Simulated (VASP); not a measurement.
Computed with PBE GGA, VASP's PBE PAW potentials (set 64) (plane waves; VASP).

Input for VASP

POSCAR:
```
Zr16S
1
    6.4596472807     0.0000000000     0.0000000000
    3.2298236403     5.5942185361     0.0000000000
    0.0000000000     0.0000000000    21.8588014094
Zr S
16 1
Direct
  0.8366395542   0.3329745671   0.3277430202
  0.3303848787   0.3329745671   0.3277430202
  0.8342525544   0.8314938912   0.3279052235
  0.3318606025   0.8362777949   0.3278019543
  0.0003948488   0.0002198972   0.4390021563
  0.4993852541   0.0002198972   0.4390021563
  0.0009412975   0.4981174050   0.4388962159
  0.5009373472   0.4981253056   0.4395084154
  0.8296909684   0.3372740354   0.5641752120
  0.3330339962   0.3372740354   0.5641752120
  0.8353635626   0.8292718748   0.5575765512
  0.3300446917   0.8399096165   0.5639528706
  0.9878244876   0.9929232739   0.6741584446
  0.5192522385   0.9929232739   0.6741584446
  0.0017539734   0.4964920532   0.6745969425
  0.4933720332   0.5132559335   0.6790240968
  0.2515317110   0.9969365780   0.7550330638
```

**KPOINTS**
```
Automatic mesh
0
Gamma
5 5 1
0 0 0
```

**INCAR**
```
! general
SYSTEM  = Zr16S
PREC    = Normal
ENCUT   = 400
LREAL   = .FALSE.
LASPH   = .TRUE.

! electronic loop
EDIFF   = 1E-6
NELM    = 100
NELMIN  = 4
ALGO    = Normal
LMAXMIX = 4

! smearing
ISMEAR  = 1
SIGMA   = 0.1

! functional
GGA     = PE

! output
LWAVE   = .FALSE.
LCHARG  = .FALSE.
LORBIT  = 11
LVHAR   = .TRUE.

! other
LDIPOL  = .TRUE.
IDIPOL  = 3
DIPOL   = 0.5 0.5 0.5
```

POTCAR, in this order: Zr_sv S (PBE.64 set). Program: vasp_std. Read from the step before: WAVECAR.

The run wrote:

**OUTCAR**
```
 ion  position               nearest neighbor table
   1  0.837  0.333  0.328-   7 3.05   5 3.06   8 3.08   2 3.19   4 3.20   3 3.21   3 3.25   4 3.26
                             2 3.27
   2  0.330  0.333  0.328-   7 3.05   6 3.06   8 3.08   1 3.19   4 3.20   3 3.21   3 3.25   4 3.26
                             1 3.27
   3  0.834  0.831  0.328-   7 3.06   6 3.07   5 3.07   1 3.21   2 3.21   4 3.23   4 3.23   1 3.25
                             2 3.25
   4  0.332  0.836  0.328-   5 3.06   6 3.06   8 3.09   1 3.20   2 3.20   3 3.23   3 3.23   2 3.26
                             1 3.26
   5  0.000  0.000  0.439-   4 3.06   1 3.06   3 3.07  11 3.20   7 3.22   8 3.22   6 3.22   6 3.24
                             8 3.24   7 3.24  12 3.30   9 3.32
   6  0.499  0.000  0.439-   4 3.06   2 3.06   3 3.07  11 3.20   7 3.22   8 3.22   5 3.22   5 3.24
                             8 3.24   7 3.24  12 3.30  10 3.32
   7  0.001  0.498  0.439-   2 3.05   1 3.05   3 3.06  11 3.19   5 3.22   6 3.22   8 3.23   8 3.23
                             6 3.24   5 3.24  10 3.31   9 3.31
   8  0.501  0.498  0.440-   1 3.08   2 3.08   4 3.09   6 3.22   5 3.22   7 3.23   7 3.23   5 3.24
                             6 3.24   9 3.29  10 3.29  12 3.32
   9  0.830  0.337  0.564-  15 3.04  13 3.08  16 3.14  11 3.20  10 3.21  12 3.22  12 3.24  10 3.25
                            11 3.27   8 3.29   7 3.31   5 3.32
  10  0.333  0.337  0.564-  15 3.04  14 3.08  16 3.14  11 3.20   9 3.21  12 3.22  12 3.24   9 3.25
                            11 3.27   8 3.29   7 3.31   6 3.32
  11  0.835  0.829  0.558-  14 3.10  13 3.10  15 3.16   7 3.19   9 3.20  10 3.20   6 3.20   5 3.20
                            12 3.23  12 3.23   9 3.27  10 3.27
  12  0.330  0.840  0.564-  13 3.08  14 3.08  16 3.11   9 3.22  10 3.22  11 3.23  11 3.23  10 3.24
                             9 3.24   5 3.30   6 3.30   8 3.32
...
```

OSZICAR:
```
       N       E                     dE             d eps       ncg     rms          rms(c)
DAV:   1    -0.136621533034E+03   -0.13662E+03   -0.84772E-01  3448   0.197E+00    0.192E+00
DAV:   2    -0.166267416023E+03   -0.29646E+02   -0.78113E+01  3394   0.248E+01    0.224E+01
DAV:   3    -0.135998226173E+03    0.30269E+02   -0.73755E+01  3090   0.106E+01    0.308E+00
DAV:   4    -0.136386586063E+03   -0.38836E+00   -0.70655E+00  3000   0.358E+00    0.888E-01
DAV:   5    -0.136423482732E+03   -0.36897E-01   -0.69687E-01  2952   0.111E+00    0.283E-01
DAV:   6    -0.136430134860E+03   -0.66521E-02   -0.10270E-01  3080   0.596E-01    0.248E-01
DAV:   7    -0.136429428188E+03    0.70667E-03   -0.14842E-02  3008   0.278E-01    0.148E-01
DAV:   8    -0.136429432314E+03   -0.41258E-05   -0.17525E-03  3040   0.904E-02    0.103E-01
DAV:   9    -0.136429267806E+03    0.16451E-03   -0.68797E-04  2904   0.787E-02    0.511E-02
DAV:  10    -0.136429213161E+03    0.54645E-04   -0.29031E-04  2976   0.484E-02    0.303E-02
DAV:  11    -0.136429202569E+03    0.10592E-04   -0.71929E-05  2920   0.238E-02    0.189E-02
DAV:  12    -0.136429201032E+03    0.15372E-05   -0.44363E-05  2768   0.183E-02    0.852E-03
DAV:  13    -0.136429203877E+03   -0.28452E-05   -0.11308E-05  2368   0.995E-03    0.594E-03
DAV:  14    -0.136429205908E+03   -0.20306E-05   -0.21642E-06  1752   0.473E-03    0.523E-03
DAV:  15    -0.136429206238E+03   -0.33024E-06   -0.87996E-07  1568   0.298E-03
   1 F= -.13642921E+03 E0= -.13642751E+03  d E =-.508682E-02
```

### OUTCAR
```
------------------------ aborting loop because EDIFF is reached ----------------------------------------
  FORCE on cell =-STRESS in cart. coord.  units (eV):
  Direction    XX          YY          ZZ          XY          YZ          ZX
  --------------------------------------------------------------------------------------
  Total        0.2314475     -5.2882675     -1.2607376      0.0000000     -0.0161851      0.0000000
  in kB        0.4694491    -10.7262872     -2.5571765      0.0000000     -0.0328286      0.0000000
  external PRESSURE =      -4.2713382 kB  Pullay stress =       0.0000000 kB
  volume of cell :      789.90
      direct lattice vectors                 reciprocal lattice vectors
     6.459647281  0.000000000  0.000000000     0.154807214 -0.089377989  0.000000000
     3.229823640  5.594218536  0.000000000     0.000000000  0.178755977  0.000000000
     0.000000000  0.000000000 21.858801409     0.000000000  0.000000000  0.045748163
 POSITION                                       TOTAL-FORCE (eV/Angst)
 -----------------------------------------------------------------------------------
      6.47985      1.86273      7.16407         0.008525     -0.013040      0.054654
      3.20962      1.86273      7.16407        -0.008525     -0.013040      0.054654
      8.07456      4.65156      7.16762        -0.000000      0.017655      0.010675
      4.84473      4.67832      7.16536        -0.000000      0.008618      0.083588
      0.00326      0.00123      9.59606        -0.026050      0.003694     -0.048171
      3.22656      0.00123      9.59606         0.026050      0.003694     -0.048171
      1.61491      2.78658      9.59375         0.000000     -0.045970      0.001041
      4.84474      2.78662      9.60713        -0.000000      0.027637      0.058376
      6.44885      1.88678     12.33219        -0.095550      0.104293     -0.019757
      3.24062      1.88678     12.33219         0.095550      0.104293     -0.019757
      8.07456      4.63913     12.18796         0.000000     -0.098843      0.027107
      4.84473      4.69864     12.32733         0.000000     -0.090075     -0.184042
      9.58796      5.55463     14.73630        -0.001283     -0.038261     -0.107092
      6.56115      5.55463     14.73630         0.001283     -0.038261     -0.107092
      1.61491      2.77749     14.74588         0.000000     -0.012316     -0.006904
      4.84474      2.87127     14.84265        -0.000000      0.108734      0.097993
      4.84474      5.57708     16.50412         0.000000     -0.028808      0.152899
 -----------------------------------------------------------------------------------
    total drift:                                0.046486      0.000599     -0.002030
  FREE ENERGIE OF THE ION-ELECTRON SYSTEM (eV)
  ---------------------------------------------------
  free  energy   TOTEN  =      -136.4292062380 eV

  energy  without entropy=     -136.4241194207  energy(sigma->0) =     -136.42751063

 total charge

# of ion       s       p       d       tot
------------------------------------------
    1        2.246   5.933   1.637   9.816
    2        2.246   5.933   1.637   9.816
    3        2.247   5.934   1.633   9.813
    4        2.246   5.933   1.637   9.815
    5        2.235   5.962   1.636   9.833
    6        2.235   5.962   1.636   9.833
    7        2.236   5.962   1.640   9.837
    8        2.230   5.962   1.624   9.815
    9        2.231   5.962   1.621   9.814
   10        2.231   5.962   1.621   9.814
   11        2.237   5.961   1.636   9.834
   12        2.230   5.963   1.624   9.817
   13        2.231   5.965   1.662   9.859
   14        2.231   5.965   1.662   9.859
   15        2.235   5.937   1.628   9.800
   16        2.229   5.934   1.618   9.781
   17        1.347   2.377   0.000   3.724
--------------------------------------------------
tot         37.124  97.607  26.152 160.883
```
(Selected blocks of OUTCAR.)

This is a single-point run, and its electronic loop converged. The geometry is not fully relaxed: forces on the atoms still reach 0.2 eV/Å.

The cell is a thin slab with vacuum, built from Zr (hcp): (001) face, S adsorbed at a bridge site.
